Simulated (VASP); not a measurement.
These are PBEsol GGA, VASP's PBE PAW potentials (set 64) (plane waves; VASP) values and carry that method's errors.

The input files of a VASP run:

File KPOINTS:
```
Regular mesh
0
G
 6 9 9
```

### POSCAR
```
C
1
    3.5918037591     0.0000000000     0.0000000000
    0.0000000000     2.5151673785     0.0000000000
    0.0000000000     0.0000000000     2.5051067090
C
4
Direct
  0.0000000000   0.0000000000   0.0000000000
  0.2500000000   0.0000000000   0.5000000000
  0.5000000000   0.5000000000   0.5000000000
  0.7500000000   0.5000000000   0.0000000000
```

### INCAR
```
IBRION = 2   ! conjugate gradients
LWAVE = .False.
LATTICE_CONSTRAINTS = .FALSE. .FALSE. .TRUE.
NELM = 100
SYSTEM = C
LASPH = .True.
ENCUT = 620
LREAL = .False.
GGA = PS
ALGO = Normal   ! blocked Davidson
SIGMA = 0.05   ! width (eV)
EDIFF = 1E-6
ISMEAR = 0   ! Gaussian
LCHARG = .False.
ISIF = 3
PREC = Accurate
EDIFFG = -0.01   ! ionic stop
NSW = 30
```

POTCAR, in this order: C (PBE.64 set). Program: vasp_std.

The resulting files:

File OSZICAR:
```
       N       E                     dE             d eps       ncg     rms          rms(c)
DAV:   1     0.359653902221E+02    0.35965E+02   -0.98359E+03  2400   0.151E+03
DAV:   2    -0.371910345232E+02   -0.73156E+02   -0.67723E+02  3448   0.232E+02
DAV:   3    -0.398107053657E+02   -0.26197E+01   -0.26037E+01  3112   0.413E+01
DAV:   4    -0.398356351418E+02   -0.24930E-01   -0.24857E-01  2996   0.439E+00
DAV:   5    -0.398361449670E+02   -0.50983E-03   -0.50954E-03  3012   0.524E-01    0.788E+00
DAV:   6    -0.388474572243E+02    0.98869E+00   -0.65098E-01  2624   0.639E+00    0.465E+00
DAV:   7    -0.385027555077E+02    0.34470E+00   -0.74635E-01  2688   0.700E+00    0.955E-01
DAV:   8    -0.385034361402E+02   -0.68063E-03   -0.13206E-02  3020   0.988E-01    0.356E-02
DAV:   9    -0.385034737100E+02   -0.37570E-04   -0.10971E-04  2816   0.102E-01    0.231E-02
DAV:  10    -0.385034903692E+02   -0.16659E-04   -0.11923E-05  2984   0.364E-02    0.310E-03
DAV:  11    -0.385034900152E+02    0.35400E-06   -0.44864E-07  2056   0.572E-03
   1 F= -.38503490E+02 E0= -.38503490E+02  d E =-.385035E+02
       N       E                     dE             d eps       ncg     rms          rms(c)
DAV:   1    -0.385040920745E+02   -0.60171E-03   -0.62752E-02  2880   0.246E+00    0.157E-01
DAV:   2    -0.385036600917E+02    0.43198E-03   -0.17733E-03  2880   0.399E-01    0.987E-02
DAV:   3    -0.385034003145E+02    0.25978E-03   -0.51988E-04  2900   0.227E-01    0.952E-03
DAV:   4    -0.385034023433E+02   -0.20288E-05   -0.38808E-05  2860   0.553E-02    0.825E-03
DAV:   5    -0.385034014139E+02    0.92943E-06   -0.98879E-07  1836   0.103E-02
   2 F= -.38503401E+02 E0= -.38503401E+02  d E =0.886014E-04
       N       E                     dE             d eps       ncg     rms          rms(c)
DAV:   1    -0.385040545460E+02   -0.65220E-03   -0.17588E-02  2868   0.131E+00    0.834E-02
DAV:   2    -0.385039340095E+02    0.12054E-03   -0.48760E-04  2860   0.211E-01    0.523E-02
DAV:   3    -0.385038623941E+02    0.71615E-04   -0.14500E-04  2900   0.120E-01    0.505E-03
DAV:   4    -0.385038630938E+02   -0.69976E-06   -0.10787E-05  2800   0.292E-02    0.437E-03
DAV:   5    -0.385038631309E+02   -0.37047E-07   -0.27860E-07  1632   0.545E-03
   3 F= -.38503863E+02 E0= -.38503863E+02  d E =-.373116E-03
       N       E                     dE             d eps       ncg     rms          rms(c)
DAV:   1    -0.385038631859E+02   -0.92054E-07   -0.56687E-06  2832   0.234E-02    0.150E-03
DAV:   2    -0.385038631408E+02    0.45075E-07   -0.14019E-07  1408   0.369E-03
   4 F= -.38503863E+02 E0= -.38503863E+02  d E =-.373126E-03
       N       E                     dE             d eps       ncg     rms          rms(c)
DAV:   1    -0.385038322281E+02    0.30958E-04   -0.46433E-03  2596   0.657E-01    0.102E-02
DAV:   2    -0.385038359883E+02   -0.37602E-05   -0.47777E-05  3068   0.625E-02    0.676E-03
DAV:   3    -0.385038353785E+02    0.60979E-06   -0.11940E-06  1980   0.107E-02
   5 F= -.38503835E+02 E0= -.38503835E+02  d E =0.277623E-04
       N       E                     dE             d eps       ncg     rms          rms(c)
DAV:   1    -0.385038700270E+02   -0.34039E-04   -0.21008E-03  2596   0.442E-01    0.686E-03
DAV:   2    -0.385038717173E+02   -0.16902E-05   -0.21252E-05  3044   0.418E-02    0.456E-03
DAV:   3    -0.385038715023E+02    0.21492E-06   -0.54745E-07  1748   0.728E-03
   6 F= -.38503872E+02 E0= -.38503872E+02  d E =-.836151E-05
```

File OUTCAR:
```
------------------------ aborting loop because EDIFF is reached ----------------------------------------
  FORCE on cell =-STRESS in cart. coord.  units (eV):
  Direction    XX          YY          ZZ          XY          YZ          ZX
  --------------------------------------------------------------------------------------
  Total       -1.5567130     -0.2983425     -0.0037726      0.0000000      0.0000000      0.0000000
  in kB     -109.9681940    -21.0752955     -0.2664985      0.0000000      0.0000000      0.0000000
  external PRESSURE =     -43.7699960 kB  Pullay stress =       0.0000000 kB
  volume of cell :       22.68
      direct lattice vectors                 reciprocal lattice vectors
     3.591803759  0.000000000  0.000000000     0.278411647  0.000000000  0.000000000
     0.000000000  2.515167379  0.000000000     0.000000000  0.397587854  0.000000000
     0.000000000  0.000000000  2.510571197     0.000000000  0.000000000  0.398315730
 POSITION                                       TOTAL-FORCE (eV/Angst)
 -----------------------------------------------------------------------------------
      3.59171      0.00000      0.00000         0.000474     -0.000000     -0.000000
      0.89804      2.51517      1.25529        -0.000474      0.000000      0.000000
      1.79581      1.25758      1.25529         0.000474     -0.000000     -0.000000
      2.69394      1.25758      0.00000        -0.000474      0.000000      0.000000
 -----------------------------------------------------------------------------------
    total drift:                                0.000000     -0.000000     -0.000000
  FREE ENERGIE OF THE ION-ELECTRON SYSTEM (eV)
  ---------------------------------------------------
  free  energy   TOTEN  =       -38.5038715023 eV

  energy  without entropy=      -38.5038715023  energy(sigma->0) =      -38.50387150

 reached required accuracy - stopping structural energy minimisation
```
(Selected blocks of OUTCAR.)

**CONTCAR**
```
C
   1.00000000000000
     3.5918037590999998    0.0000000000000000    0.0000000000000000
     0.0000000000000000    2.5151673785000002    0.0000000000000000
     0.0000000000000000    0.0000000000000000    2.5105711973137068
  C
     4
Direct
     0.9999745999827796    0.0000000000000000    0.0000000000000000
     0.2500254000172203    1.0000000000000000    0.5000000000000000
     0.4999745999827797    0.5000000000000000    0.5000000000000000
     0.7500254000172203    0.5000000000000000    0.0000000000000000
```

The compound is C in the diamond structure. This cell is a film held at an in-plane strain of +1 % and +0 %. Symmetry was kept, so distortions that lower it aren't found.
